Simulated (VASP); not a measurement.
Method: PBE GGA, VASP's PBE PAW potentials (set 64) (plane waves; VASP).

VASP ran on this input.

POSCAR:
```
HfSiO4
1
   -3.1974040000     3.1974040000     2.9100750000
    3.1974040000    -3.1974040000     2.9100750000
    3.1974040000     3.1974040000    -2.9100750000
Hf Si O
2 2 8
Direct
  0.0000000000   0.0000000000   0.0000000000
  0.7500000000   0.2500000000   0.5000000000
  0.2500000000   0.7500000000   0.5000000000
  0.5000000000   0.5000000000   0.0000000000
  0.1340900000   0.3192000000   0.8148900000
  0.0692000000   0.7543100000   0.6851100000
  0.5043100000   0.3192000000   0.1851100000
  0.0692000000   0.3840900000   0.3148900000
  0.6159100000   0.9308000000   0.6851100000
  0.6808000000   0.8659100000   0.1851100000
  0.2456900000   0.9308000000   0.3148900000
  0.6808000000   0.4956900000   0.8148900000
```

INCAR:
```
# general
SYSTEM   =  HfSiO4
PREC     =  Accurate
ENCUT    =  400
LREAL    =  .FALSE.
LASPH    =  .TRUE.

# electronic loop
EDIFF    =  1E-12
NELM     =  100
ALGO     =  Normal
LMAXMIX  =  6

# smearing
ISMEAR   =  0
SIGMA    =  0.05

# functional
GGA      =  PE

# ions
ISIF     =  2

# output
LWAVE    =  .FALSE.
LCHARG   =  .FALSE.
```

File KPOINTS:
```
Automatic mesh
0
Gamma
5 5 5
0 0 0
```

POTCAR, in this order: Hf_pv Si O (PBE.64 set). Program: vasp_std.

Output

### OSZICAR
```
...
DAV:  12    -0.107783051401E+03   -0.75110E-04   -0.94443E-05  2067   0.486E-02    0.145E-01
DAV:  13    -0.107783077448E+03   -0.26047E-04   -0.30606E-05  1848   0.322E-02    0.336E-02
DAV:  14    -0.107783077477E+03   -0.29208E-07   -0.93787E-07  2080   0.562E-03    0.239E-02
DAV:  15    -0.107783077366E+03    0.11099E-06   -0.80783E-07  1944   0.461E-03    0.144E-03
DAV:  16    -0.107783077382E+03   -0.16420E-07   -0.77066E-08  2027   0.146E-03    0.954E-04
DAV:  17    -0.107783077353E+03    0.29428E-07   -0.56634E-09  1936   0.426E-04    0.522E-04
DAV:  18    -0.107783077342E+03    0.11136E-07   -0.77318E-10  2155   0.146E-04    0.372E-04
DAV:  19    -0.107783077349E+03   -0.69085E-08   -0.58375E-11  1984   0.419E-05    0.595E-05
DAV:  20    -0.107783077350E+03   -0.12733E-08   -0.25311E-11  3128   0.214E-05    0.101E-05
DAV:  21    -0.107783077349E+03    0.83492E-09   -0.10771E-11  2584   0.479E-06    0.544E-06
DAV:  22    -0.107783077349E+03    0.20373E-09    0.10430E-12  2536   0.175E-06    0.308E-06
DAV:  23    -0.107783077349E+03   -0.24920E-09    0.76227E-12  2648   0.769E-07    0.519E-07
DAV:  24    -0.107783077349E+03    0.23647E-10    0.57189E-12  2280   0.206E-07    0.597E-07
DAV:  25    -0.107783077349E+03   -0.67303E-10   -0.10184E-11  2432   0.126E-07    0.274E-07
DAV:  26    -0.107783077349E+03   -0.60027E-10    0.40663E-13  2320   0.420E-08    0.440E-08
DAV:  27    -0.107783077349E+03    0.23101E-09    0.52488E-13  2200   0.238E-08    0.264E-08
DAV:  28    -0.107783077349E+03   -0.16371E-09   -0.26845E-12  2328   0.956E-09    0.119E-08
DAV:  29    -0.107783077349E+03    0.13642E-09   -0.46171E-13  2128   0.359E-09    0.229E-09
DAV:  30    -0.107783077349E+03   -0.47294E-10   -0.62466E-12  2120   0.199E-09    0.142E-09
DAV:  31    -0.107783077349E+03   -0.14552E-10    0.48276E-12  2072   0.108E-09    0.196E-09
DAV:  32    -0.107783077349E+03   -0.36380E-11   -0.13852E-12  2088   0.805E-10    0.623E-10
DAV:  33    -0.107783077349E+03   -0.90949E-11    0.30528E-12  2152   0.610E-10    0.205E-10
DAV:  34    -0.107783077349E+03   -0.70941E-10    0.53018E-12  2200   0.562E-10    0.221E-10
DAV:  35    -0.107783077349E+03    0.72760E-11    0.48872E-12  2128   0.579E-10    0.226E-10
DAV:  36    -0.107783077349E+03   -0.49113E-10    0.12887E-12  2056   0.598E-10    0.383E-10
DAV:  37    -0.107783077349E+03    0.27285E-09    0.51806E-13  2144   0.611E-10    0.172E-10
DAV:  38    -0.107783077349E+03   -0.36380E-10    0.25611E-12  2136   0.590E-10    0.340E-10
DAV:  39    -0.107783077349E+03    0.69122E-10    0.70725E-12  2008   0.522E-10    0.560E-10
DAV:  40    -0.107783077349E+03   -0.30923E-10    0.37998E-12  2064   0.528E-10    0.326E-10
DAV:  41    -0.107783077349E+03   -0.25830E-09    0.51740E-12  2080   0.561E-10    0.173E-10
DAV:  42    -0.107783077349E+03    0.26921E-09   -0.64046E-13  2104   0.582E-10    0.300E-10
DAV:  43    -0.107783077349E+03   -0.26193E-09    0.67679E-12  2112   0.618E-10    0.303E-10
DAV:  44    -0.107783077349E+03    0.20009E-10    0.58580E-12  2024   0.561E-10    0.126E-10
DAV:  45    -0.107783077349E+03    0.10914E-10    0.12335E-12  2104   0.553E-10    0.262E-10
DAV:  46    -0.107783077349E+03   -0.10914E-10    0.67258E-13  2099   0.492E-10    0.196E-10
DAV:  47    -0.107783077349E+03   -0.50932E-10    0.36196E-12  2128   0.534E-10    0.123E-10
DAV:  48    -0.107783077349E+03    0.16189E-09    0.46050E-12  2043   0.620E-10    0.159E-10
DAV:  49    -0.107783077349E+03    0.21828E-10    0.43662E-12  2118   0.607E-10    0.230E-10
DAV:  50    -0.107783077349E+03   -0.29104E-10   -0.27811E-12  1990   0.643E-10    0.111E-10
DAV:  51    -0.107783077349E+03   -0.80036E-10    0.20402E-12  2095   0.568E-10    0.257E-10
DAV:  52    -0.107783077349E+03    0.80036E-10    0.39492E-12  2051   0.616E-10    0.189E-10
DAV:  53    -0.107783077349E+03    0.85493E-10    0.26852E-12  2144   0.590E-10    0.117E-10
DAV:  54    -0.107783077349E+03   -0.12733E-10    0.18819E-12  2172   0.617E-10    0.235E-10
DAV:  55    -0.107783077349E+03    0.12733E-10    0.50471E-12  1962   0.593E-10    0.218E-10
DAV:  56    -0.107783077349E+03    0.10004E-09   -0.17210E-13  2099   0.649E-10    0.318E-10
DAV:  57    -0.107783077349E+03   -0.24738E-09    0.50309E-12  2084   0.625E-10    0.137E-10
DAV:  58    -0.107783077349E+03    0.20736E-09    0.44328E-12  2025   0.581E-10    0.106E-10
DAV:  59    -0.107783077349E+03   -0.96406E-10    0.16554E-12  2069   0.495E-10    0.812E-11
DAV:  60    -0.107783077349E+03   -0.72760E-10    0.17346E-13  2014   0.552E-10    0.176E-10
DAV:  61    -0.107783077349E+03    0.29104E-10   -0.41976E-12  2162   0.554E-10    0.648E-11
DAV:  62    -0.107783077349E+03   -0.69122E-10    0.63500E-12  2089   0.565E-10    0.203E-10
DAV:  63    -0.107783077349E+03    0.13824E-09    0.76210E-12  2183   0.611E-10    0.177E-10
DAV:  64    -0.107783077349E+03   -0.43656E-10    0.82161E-12  2097   0.619E-10    0.131E-10
DAV:  65    -0.107783077349E+03    0.92768E-10    0.21827E-12  2032   0.504E-10    0.519E-11
DAV:  66    -0.107783077349E+03   -0.26921E-09    0.40059E-12  2102   0.512E-10    0.119E-10
DAV:  67    -0.107783077349E+03    0.11823E-09    0.76285E-12  2030   0.561E-10    0.779E-11
DAV:  68    -0.107783077349E+03    0.15280E-09    0.80195E-13  2082   0.551E-10    0.102E-10
DAV:  69    -0.107783077349E+03   -0.40018E-10    0.60286E-12  2082   0.575E-10    0.325E-10
DAV:  70    -0.107783077349E+03   -0.60027E-10    0.26995E-12  1986   0.524E-10    0.162E-10
DAV:  71    -0.107783077349E+03   -0.30923E-10    0.52384E-12  2049   0.538E-10    0.118E-10
DAV:  72    -0.107783077349E+03   -0.83674E-10    0.73896E-12  1951   0.539E-10    0.185E-10
DAV:  73    -0.107783077349E+03    0.56389E-10    0.30199E-12  2106   0.514E-10    0.203E-10
DAV:  74    -0.107783077349E+03    0.52751E-10    0.84938E-12  1978   0.580E-10    0.138E-10
DAV:  75    -0.107783077349E+03   -0.22374E-09    0.57715E-12  2146   0.606E-10    0.173E-10
DAV:  76    -0.107783077349E+03    0.30195E-09   -0.22355E-12  2107   0.571E-10    0.993E-11
DAV:  77    -0.107783077349E+03    0.23647E-10   -0.47727E-13  2091   0.636E-10    0.108E-10
DAV:  78    -0.107783077349E+03   -0.10368E-09    0.53354E-12  1960   0.574E-10    0.257E-10
DAV:  79    -0.107783077349E+03   -0.32742E-10    0.33787E-12  2125   0.724E-10    0.415E-10
DAV:  80    -0.107783077349E+03    0.58208E-10    0.39325E-12  2029   0.666E-10    0.157E-10
DAV:  81    -0.107783077349E+03   -0.10732E-09    0.64666E-12  2081   0.680E-10    0.801E-11
DAV:  82    -0.107783077349E+03    0.20373E-09    0.37251E-12  1983   0.639E-10    0.265E-10
DAV:  83    -0.107783077349E+03   -0.19099E-09   -0.15124E-12  1969   0.569E-10    0.169E-10
DAV:  84    -0.107783077349E+03    0.18554E-09   -0.76441E-12  2144   0.536E-10    0.132E-10
DAV:  85    -0.107783077349E+03   -0.38199E-10   -0.17125E-12  2155   0.623E-10    0.939E-11
DAV:  86    -0.107783077349E+03   -0.15825E-09    0.69860E-13  2130   0.545E-10    0.127E-10
DAV:  87    -0.107783077349E+03    0.10368E-09    0.76676E-12  2118   0.577E-10    0.323E-11
DAV:  88    -0.107783077349E+03    0.89130E-10    0.69918E-12  1944   0.546E-10    0.171E-10
DAV:  89    -0.107783077349E+03   -0.17462E-09   -0.19879E-12  2006   0.551E-10    0.685E-11
DAV:  90    -0.107783077349E+03    0.12733E-09    0.40562E-13  2099   0.545E-10    0.241E-10
DAV:  91    -0.107783077349E+03    0.63665E-10    0.71776E-12  2057   0.594E-10    0.223E-10
DAV:  92    -0.107783077349E+03   -0.20736E-09    0.26464E-12  1935   0.626E-10    0.179E-10
DAV:  93    -0.107783077349E+03    0.58208E-10   -0.41380E-12  2064   0.589E-10    0.553E-11
DAV:  94    -0.107783077349E+03    0.18190E-11   -0.63430E-13  2048   0.649E-10    0.590E-11
DAV:  95    -0.107783077349E+03   -0.13824E-09    0.55523E-12  2054   0.568E-10    0.223E-10
DAV:  96    -0.107783077349E+03    0.15280E-09    0.86581E-12  2012   0.649E-10    0.236E-10
DAV:  97    -0.107783077349E+03    0.23647E-10   -0.39737E-13  2175   0.600E-10    0.179E-10
DAV:  98    -0.107783077349E+03    0.18190E-10    0.93222E-13  2148   0.598E-10    0.106E-10
DAV:  99    -0.107783077349E+03   -0.10368E-09   -0.19940E-12  2076   0.621E-10    0.108E-10
DAV: 100    -0.107783077349E+03    0.21828E-09    0.45691E-12  2081   0.595E-10
   1 F= -.10778308E+03 E0= -.10778308E+03  d E =-.368336E-13
```

File OUTCAR:
```
------------------------ aborting loop EDIFF was not reached (unconverged)  ----------------------------
  FORCE on cell =-STRESS in cart. coord.  units (eV):
  Direction    XX          YY          ZZ          XY          YZ          ZX
  --------------------------------------------------------------------------------------
  Total       16.1165760     16.1165760     18.9587739      0.0000000     -0.0000000      0.0000000
  in kB      216.9822272    216.9822272    255.2475769      0.0000000     -0.0000000      0.0000000
  external PRESSURE =     229.7373438 kB  Pullay stress =       0.0000000 kB
  volume of cell :      119.00
      direct lattice vectors                 reciprocal lattice vectors
    -3.197404000  3.197404000  2.910075000     0.000000000  0.156376861  0.171816878
     3.197404000 -3.197404000  2.910075000     0.156376861  0.000000000  0.171816878
     3.197404000  3.197404000 -2.910075000     0.156376861  0.156376861  0.000000000
 POSITION                                       TOTAL-FORCE (eV/Angst)
 -----------------------------------------------------------------------------------
      0.00000      0.00000      0.00000         0.000000      0.000000      0.000000
      0.00000      3.19740      1.45504         0.000000     -0.000000      0.000000
      3.19740      0.00000      1.45504         0.000000     -0.000000      0.000000
      0.00000      0.00000      2.91007         0.000000      0.000000      0.000000
      3.19740      2.01366     -1.05228         0.000000     -0.815449     -0.453667
      4.38115      0.00000      0.40275         0.815449      0.000000     -0.453667
      0.00000      1.18374      1.85779         0.000000      0.815449     -0.453667
      2.01366      0.00000      0.40275        -0.815449      0.000000     -0.453667
      3.19740      1.18374      2.50732        -0.000000      0.815449      0.453667
      1.18374     -0.00000      3.96236         0.815449     -0.000000      0.453667
      3.19740     -1.18374      2.50732         0.000000     -0.815449      0.453667
      2.01366      3.19740      1.05228        -0.815449      0.000000      0.453667
 -----------------------------------------------------------------------------------
    total drift:                                0.000000     -0.000000      0.000000
  FREE ENERGIE OF THE ION-ELECTRON SYSTEM (eV)
  ---------------------------------------------------
  free  energy   TOTEN  =      -107.7830773489 eV

  energy  without entropy=     -107.7830773489  energy(sigma->0) =     -107.78307735
```
(Selected blocks of OUTCAR.)

stdout:
```
...
DAV:  81    -0.107783077349E+03   -0.10732E-09    0.64666E-12  2081   0.680E-10    0.801E-11
DAV:  82    -0.107783077349E+03    0.20373E-09    0.37251E-12  1983   0.639E-10    0.265E-10
DAV:  83    -0.107783077349E+03   -0.19099E-09   -0.15124E-12  1969   0.569E-10    0.169E-10
DAV:  84    -0.107783077349E+03    0.18554E-09   -0.76441E-12  2144   0.536E-10    0.132E-10
DAV:  85    -0.107783077349E+03   -0.38199E-10   -0.17125E-12  2155   0.623E-10    0.939E-11
DAV:  86    -0.107783077349E+03   -0.15825E-09    0.69860E-13  2130   0.545E-10    0.127E-10
DAV:  87    -0.107783077349E+03    0.10368E-09    0.76676E-12  2118   0.577E-10    0.323E-11
DAV:  88    -0.107783077349E+03    0.89130E-10    0.69918E-12  1944   0.546E-10    0.171E-10
DAV:  89    -0.107783077349E+03   -0.17462E-09   -0.19879E-12  2006   0.551E-10    0.685E-11
DAV:  90    -0.107783077349E+03    0.12733E-09    0.40562E-13  2099   0.545E-10    0.241E-10
DAV:  91    -0.107783077349E+03    0.63665E-10    0.71776E-12  2057   0.594E-10    0.223E-10
DAV:  92    -0.107783077349E+03   -0.20736E-09    0.26464E-12  1935   0.626E-10    0.179E-10
DAV:  93    -0.107783077349E+03    0.58208E-10   -0.41380E-12  2064   0.589E-10    0.553E-11
DAV:  94    -0.107783077349E+03    0.18190E-11   -0.63430E-13  2048   0.649E-10    0.590E-11
DAV:  95    -0.107783077349E+03   -0.13824E-09    0.55523E-12  2054   0.568E-10    0.223E-10
DAV:  96    -0.107783077349E+03    0.15280E-09    0.86581E-12  2012   0.649E-10    0.236E-10
DAV:  97    -0.107783077349E+03    0.23647E-10   -0.39737E-13  2175   0.600E-10    0.179E-10
DAV:  98    -0.107783077349E+03    0.18190E-10    0.93222E-13  2148   0.598E-10    0.106E-10
DAV:  99    -0.107783077349E+03   -0.10368E-09   -0.19940E-12  2076   0.621E-10    0.108E-10
DAV: 100    -0.107783077349E+03    0.21828E-09    0.45691E-12  2081   0.595E-10

 -----------------------------------------------------------------------------
|                                                                             |
|           W    W    AA    RRRRR   N    N  II  N    N   GGGG   !!!           |
|           W    W   A  A   R    R  NN   N  II  NN   N  G    G  !!!           |
|           W    W  A    A  R    R  N N  N  II  N N  N  G       !!!           |
|           W WW W  AAAAAA  RRRRR   N  N N  II  N  N N  G  GGG   !            |
|           WW  WW  A    A  R   R   N   NN  II  N   NN  G    G                |
|           W    W  A    A  R    R  N    N  II  N    N   GGGG   !!!           |
|                                                                             |
|     The electronic self-consistency was not achieved in the given           |
|     number of steps (NELM). The forces and other quantities evaluated       |
|     might not be reliable so examine the results carefully. If you find     |
|     spurious results, we suggest increasing NELM, if you were close to      |
|     convergence or switching to a different ALGO or adjusting the           |
|     density mixing parameters otherwise.                                    |
|                                                                             |
 -----------------------------------------------------------------------------

   1 F= -.10778308E+03 E0= -.10778308E+03  d E =-.368336E-13
```

Convergence was not reached.

At this cut-off the stress carries a Pulay error, which pulls relaxed volumes low.

The structure comes from a computed database's HfSiO4 entry; how it stands against other phases isn't given here. The entry's cell was scaled to a smaller volume and not relaxed at this level; the large positive pressure and the large forces on oxygen come mainly from that compression. The run is one of a series of settings (EDIFF = 1E-12 against the base run), some of them coarse on purpose.
